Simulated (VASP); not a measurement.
Energy against volume of TlCl (CsCl type). Calculation: PBEsol GGA, VASP's PBE PAW potentials (set 64) (plane waves; VASP). Run with 520 eV cut-off, 7×7×7 Γ-centred mesh, Gaussian smearing of 0.050 eV, potentials Tl_d Cl.

```
V (Å³/atom)  E (eV/atom)
-----------  -----------
25.129          -3.22391
25.931          -3.23208
26.733          -3.23474
27.535          -3.23286
```

**Question.** Fit these four points and predict the energy of the run at 28.337 Å³/atom.

**Answer.** A cubic in V^(−2/3), the third-order Birch-Murnaghan form, passes through the four points with V0 = 26.78 Å³/atom and B0 = 30 GPa, and gives -3.2272 eV/atom there. The run gave -3.2272 eV/atom, +0.1 meV/atom from the fit; all five points give B0 = 30 GPa.

The compound is TlCl in the CsCl type structure. It was relaxed first, which changed the volume by -5 %.
